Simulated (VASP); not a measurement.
Calculation: PBEsol GGA, VASP's PBE PAW potentials (set 64) (plane waves; VASP).

VASP input:

POSCAR:
```
CdSe
1.0
  2.0998178239  -3.6369909256   0.0000000000
  2.0998178239   3.6369909256   0.0000000000
  0.0000000000   0.0000000000   6.8483885914
Cd Se
2 2
Cart
  2.0998178239  -1.2123327332   3.4243573675
  2.0998178239   1.2123327332   0.0001630718
  2.0998178239  -1.2123327332   5.9990253343
  2.0998178239   1.2123327332   2.5748310386
```

**INCAR**
```
SYSTEM = CdSe
PREC = Accurate; ENCUT = 500; LREAL = .FALSE.
LASPH = .TRUE.
EDIFF = 1E-6; NELM = 100; ALGO = Normal
LMAXMIX = 4
ISMEAR = 0; SIGMA = 0.05
GGA = PS
IBRION = 2; NSW = 40; ISIF = 3
EDIFFG = -0.02; PSTRESS = 50
LWAVE = .FALSE.; LCHARG = .FALSE.
```

File KPOINTS:
```
Regular mesh
0
gamma
 6 6 4
```

POTCAR, in this order: Cd Se (PBE.64 set). Program: vasp_std.

Question: Predict the energy per atom (σ→0) and band gap (on the k-mesh).

Answer: 
```
Property                          Result
------------------------  --------------
energy per atom (σ→0)     -3.056 eV/atom
band gap (on the k-mesh)         0.69 eV
```

OSZICAR:
```
...
DAV:   7    -0.122301696194E+02    0.36852E-01   -0.68044E-01  1038   0.490E+00    0.276E+00
DAV:   8    -0.122227882300E+02    0.73814E-02   -0.96924E-02   996   0.369E+00    0.467E-01
DAV:   9    -0.122222929798E+02    0.49525E-03   -0.11592E-02  1080   0.146E+00    0.171E-01
DAV:  10    -0.122222711540E+02    0.21826E-04   -0.10343E-03  1056   0.402E-01    0.658E-02
DAV:  11    -0.122223172774E+02   -0.46123E-04   -0.13382E-04  1008   0.858E-02    0.234E-02
DAV:  12    -0.122223187046E+02   -0.14272E-05   -0.29597E-05  1134   0.668E-02    0.127E-02
DAV:  13    -0.122223196419E+02   -0.93728E-06   -0.59437E-06   980   0.288E-02
   1 F= -.89579326E+01 E0= -.89579326E+01  d E =-.895793E+01
```

The compound is CdSe in the wurtzite structure. It was relaxed first under an external pressure of 5 GPa. With PSTRESS set, F and E0 in the last line of OSZICAR are enthalpies, which include the pressure–volume term; the energy per atom above leaves it out.
